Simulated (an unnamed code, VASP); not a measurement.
# Cross-check of TeWS (1T WSTe monolayer) between VASP and the unnamed code, part 2 of 2

Wanted: the spread between two codes on one cell, functional and k mesh. Of the first pair: The structure shown is the start of the unnamed-code relaxation below; VASP solves that cell, so the two are compared at the walk's first step.

VASP 6.6.1 and the unnamed code.

So far: The starting structure; the unnamed code: relaxation, PBE; VASP: single point, PBE, start cell, pair 1.

### 3. VASP: single point, PBE, start cell, pair 1 (continued)

Level of this step: PBE, no spin polarisation; plane waves and PAW (W, S, Te) (VASP).

Numbers of over 12 decimals in the logs are rounded to 6 here.

Parts of OUTCAR (step 3):

```text
ion  position               nearest neighbor table
   1  0.000  0.000  0.511-   2 2.62   2 2.62   2 2.62   3 2.94   3 2.94   3 2.94
   2  0.333  0.667  0.594-   1 2.62   1 2.62   1 2.62
   3  0.667  0.333  0.395-   1 2.94   1 2.94   1 2.94

  LATTYP: Found a hexagonal cell.
 ALAT       =     3.8896200000
 C/A-ratio  =     4.1752150596

 Subroutine GETGRP returns: Found  6 space group operations
 (whereof  6 operations were pure point group operations)

The static configuration has the point symmetry C_3v.

 Found      5 irreducible k-points:

   k-points           NKPTS =      5   k-points in BZ     NKDIM =      5   number of bands    NBANDS=     15

   dimension x,y,z NGX =    30 NGY =   30 NGZ =  126
   dimension x,y,z NGXF=    60 NGYF=   60 NGZF=  252

   ENCUT  =  520.0 eV  38.22 Ry    6.18 a.u.   7.23  7.23 30.20*2*pi/ulx,y,z

   NELECT =      18.0000    total number of electrons

 k-points in reciprocal lattice and weights: Automatic mesh
   0.00000000  0.00000000  0.00000000       0.040
   0.20000000  0.00000000  0.00000000       0.240
   0.40000000  0.00000000  0.00000000       0.240
   0.20000000  0.20000000  0.00000000       0.240
   0.40000000  0.20000000  0.00000000       0.240

 average (electrostatic) potential at core
       1 -48.1274       2 -93.1996       3 -95.8211

 E-fermi :  -1.3067

 k-point     1 :       0.0000    0.0000    0.0000
  band No.  band energies     occupation
    ...
      6      -3.2401      2.00000
      7      -1.8821      1.99998
      8      -1.8821      1.99998
      9      -1.4491      1.89045
     10      -1.4491      1.89045
     11      -1.0558      0.01314
     12       1.5739      0.00000
     13       1.5739      0.00000
     14       1.8626      0.00000
     15       3.2242      0.00000

 k-point     2 :       0.2000    0.0000    0.0000
  band No.  band energies     occupation
    ...
      5      -4.7741      2.00000
      6      -3.7522      2.00000
      7      -2.9023      2.00000
      8      -2.6199      2.00000
      9      -1.7660      1.99980
     10      -0.8156      0.00011
     11      -0.5453      0.00000
     12       0.6932      0.00000
     13       1.3321      0.00000
     14       2.9110      0.00000
    ...

 k-point     3 :       0.4000    0.0000    0.0000
  band No.  band energies     occupation
    ...
      5      -4.7031      2.00000
      6      -4.5234      2.00000
      7      -3.4858      2.00000
      8      -2.8324      2.00000
      9      -2.0065      2.00000
     10      -0.8871      0.00045
     11      -0.6656      0.00001
     12       1.2123      0.00000
     13       1.4151      0.00000
     14       2.5115      0.00000
    ...

  Total       -9.2497933     -9.2497948     -5.7734816      0.0000000      0.0000000     -0.0000000
  in kB      -69.6484681    -69.6484792    -43.4727712      0.0000000      0.0000000     -0.0000000
  external PRESSURE =     -60.9232395 kB  Pullay stress =       0.0000000 kB

  energy-cutoff  :      520.00
  volume of cell :      212.78
      direct lattice vectors                 reciprocal lattice vectors
     3.889620000  0.000000000  0.000000000     0.257094523  0.148433580  0.000000000
    -1.944810000  3.368510000  0.000000000     0.000000000  0.296867161  0.000000000
     0.000000000  0.000000000 16.240000000     0.000000000  0.000000000  0.061576355

 POSITION                                       TOTAL-FORCE (eV/Angst)
 -----------------------------------------------------------------------------------
      0.00000      0.00000      8.30485         0.000000     -0.000000      0.185121
     -0.00000      2.24567      9.64781        -0.000000      0.000000     -1.883690
      1.94481      1.12284      6.40734         0.000000     -0.000000      1.698569
 -----------------------------------------------------------------------------------
    total drift:                               -0.000000     -0.000001     -0.000126

  FREE ENERGIE OF THE ION-ELECTRON SYSTEM (eV)
  ---------------------------------------------------
  free  energy   TOTEN  =       -19.4894150511 eV

  energy  without entropy=      -19.4764658142  energy(sigma->0) =      -19.48294043

 total charge
# of ion       s       p       d       tot
------------------------------------------
    1        0.486   0.390   3.711   4.586
    2        1.349   2.260   0.000   3.609
    3        1.386   1.895   0.036   3.317
--------------------------------------------------
tot          3.221   4.545   3.746  11.512

[... 2 further parts left out ...]
```

This run has no spin polarisation, so a moment on W, if there is one, isn't seen. The data set W keeps the semicore shell frozen, which is cheaper and a little less accurate.

### 4. Side by side

Known differences besides the potentials themselves: the data sets hold 36 valence electrons in the unnamed code (on its default PAW (the set named soft_2) files) and 18 in VASP; the cutoff is 420 eV in the unnamed code and 520 eV in VASP. Total energies have different zeros and are not compared.

Forces (eV/Å; atoms numbered as in POSCAR):

| atom | unnamed code x, y, z | VASP x, y, z |
| --- | --- | --- |
| W1 | 0.000, 0.000, 0.167 | 0.000, 0.000, 0.185 |
| S2 | 0.000, 0.000, -1.819 | 0.000, 0.000, -1.884 |
| Te3 | 0.000, 0.000, 1.652 | 0.000, 0.000, 1.699 |

The forces differ by 27 meV/Å r.m.s., which is 3.2 % of the r.m.s. force of 0.848 eV/Å (both taken over all components). Where the cell holds vacuum, a pressure given here is an average over it and none of the material.

### 5. Other set-ups

Further runs change the set-up of one program: the unnamed code's method, potentials or start, or VASP's data sets, cutoff or form of LDA. The table gives that difference for each run.

| run | r.m.s. force difference (meV/Å) |
| --- | --- |
| as above | 27 |
| VASP with the data sets W, S and Te_sv_GW | 24 |

### 6. The unnamed code: relaxation, PBE

This run makes the geometry at which the two programs are then compared.

The structure compared here is the end of the unnamed-code relaxation.

This is the run of step 2 again, met here at its other cell.

### 7. VASP: single point, PBE, cell relaxed in part, pair 2

The same cell, functional, mesh and smearing now go to VASP, with its own data sets.

Input file INCAR:

```
SYSTEM = TeWS
PREC = Accurate
ENCUT = 600
EDIFF = 1E-06
NELM = 120
ISMEAR = -1
SIGMA = 0.05
LREAL = .FALSE.
ALGO = Normal
GGA = PE
NBANDS = 15
LASPH = .TRUE.
LORBIT = 11
LWAVE = .FALSE.
LCHARG = .FALSE.
ISIF = 2
GGA_COMPAT = .FALSE.
EFERMI = MIDGAP
```

Input file POSCAR:

```
TeWS
1.0
    3.3405826975      0.0000000000      0.0000000000
   -1.6702913488      2.8930294795      0.0000000000
    0.0000000000      0.0000000000     16.2400000000
W S Te
1 1 1
Direct
    0.0000000000      0.0000000000      0.5113854429
    0.3333333333      0.6666666667      0.6007338933
    0.6666666667      0.3333333333      0.3878806738
```

Input file KPOINTS:

```
Automatic mesh
0
Gamma
5 5 1
0 0 0
```

PAW data sets: W, S and Te (PBE family, release 64).

Launch:

```sh
$ mpirun -np 1 vasp_std
```

The program printed:

```text
[... set-up lines as in an earlier step ...]
 entering main loop
       N       E                     dE             d eps       ncg     rms          rms(c)
DAV:   1     0.114794807055E+03    0.11479E+03   -0.67317E+03   150   0.102E+03
DAV:   2    -0.113259569208E+02   -0.12612E+03   -0.12020E+03   246   0.181E+02
DAV:   3    -0.218049022750E+02   -0.10479E+02   -0.10363E+02   199   0.582E+01
DAV:   4    -0.220137446716E+02   -0.20884E+00   -0.20849E+00   192   0.101E+01
[...]
DAV:  20    -0.208923755066E+02   -0.21821E-05   -0.70161E-08   166   0.129E-03    0.119E-03
DAV:  21    -0.208923786281E+02   -0.31215E-05   -0.18108E-07   131   0.125E-03    0.381E-04
DAV:  22    -0.208923787856E+02   -0.15754E-06   -0.24406E-08   166   0.553E-04
   1 F= -.20892379E+02 E0= -.20892319E+02  d E =-.120090E-03
```

From OUTCAR (step 7):

```text
  Total       -0.2778869     -0.2778869     -0.1766592      0.0000000      0.0000000      0.0000000
  in kB       -2.8367266     -2.8367266     -1.8033735      0.0000000      0.0000000      0.0000000
  external PRESSURE =      -2.4922756 kB  Pullay stress =       0.0000000 kB

 POSITION                                       TOTAL-FORCE (eV/Angst)
 -----------------------------------------------------------------------------------
      0.00000      0.00000      8.30490         0.000000     -0.000000     -0.032715
     -0.00000      1.92869      9.75592        -0.000000      0.000000     -0.028806
      1.67029      0.96434      6.29918        -0.000000     -0.000000      0.061520
 -----------------------------------------------------------------------------------
    total drift:                               -0.000000      0.000000     -0.000038

  FREE ENERGIE OF THE ION-ELECTRON SYSTEM (eV)
  ---------------------------------------------------
  free  energy   TOTEN  =       -20.8923787856 eV

  energy  without entropy=      -20.8922586957  energy(sigma->0) =      -20.89231874

[... 1 part as in an earlier step ...]

[... 2 further parts left out ...]
[key lines of the parts left out:]
E-fermi :   0.3199
```

### 8. Side by side

What differs besides the data sets and the points named for the pairs above, as far as they apply: the data sets hold 36 valence electrons in the unnamed code (on its default PAW (the set named soft_2) files) and 18 in VASP; the cutoff is 420 eV in the unnamed code and 600 eV in VASP; the unnamed code's pressure holds a Pulay correction, VASP's none. Total energies have different zeros and are not compared.

Compared:

| quantity | unnamed code | VASP | difference |
| --- | --- | --- | --- |
| pressure (GPa) | -0.02 | -0.25 | +0.23 |
| gap on the k mesh (eV) | 0.833 | 0.829 | +0.004 |

Forces (eV/Å; atoms numbered as in POSCAR):

| atom | unnamed code x, y, z | VASP x, y, z |
| --- | --- | --- |
| W1 | 0.000, 0.000, -0.026 | 0.000, 0.000, -0.033 |
| S2 | 0.000, 0.000, 0.024 | 0.000, 0.000, -0.029 |
| Te3 | 0.000, 0.000, 0.002 | 0.000, 0.000, 0.062 |

The forces differ by 27 meV/Å r.m.s., which is 106.2 % of the r.m.s. force of 0.025 eV/Å (both taken over all components). A gap on the mesh is an upper bound, since the band edges may lie between its points; neither run holds spin-orbit coupling, which can move the band edges of a compound of W. Where the cell holds vacuum, a pressure given here is an average over it and none of the material.

### 9. Outcome

```yaml
r_m_s_force_difference_single_point_pbe_start_cell_pair_1: 3.2 % of the r.m.s. force
r_m_s_force_difference_single_point_pbe_cell_relaxed_in_part_pair_2: 27 meV/Å
```

The r.m.s. force difference is 27 meV/Å (single point, PBE, cell relaxed in part, pair 2), beyond the 12 meV/Å picked in this series as the mark of a large difference. The data sets hold unlike numbers of valence electrons (36 in the unnamed code and 18 in VASP), so part of the differences may come from the potentials. For single point, PBE, start cell, pair 1, no further run moves any of the tabulated differences by more than a quarter of its size. What causes the difference of the single point, PBE, cell relaxed in part, pair 2 pair stays open here. How closely two codes agree says nothing of how well the functional describes the real material.

[Lines on the potential files, build, host, timing and source positions are cut from VASP's logs without a mark.]

[Logs are printed without paths, hosts, clocks, repeated set-up lines and the standing remarks that a program may print on its own settings, such as how far it seeks lower states.]

[Hosts, paths, dates, database ids (printed as entryN), source tags and the programs' standing remarks are cut or masked in the printed files.]

[VASP runs that did not converge can be left out without a line of their own.]
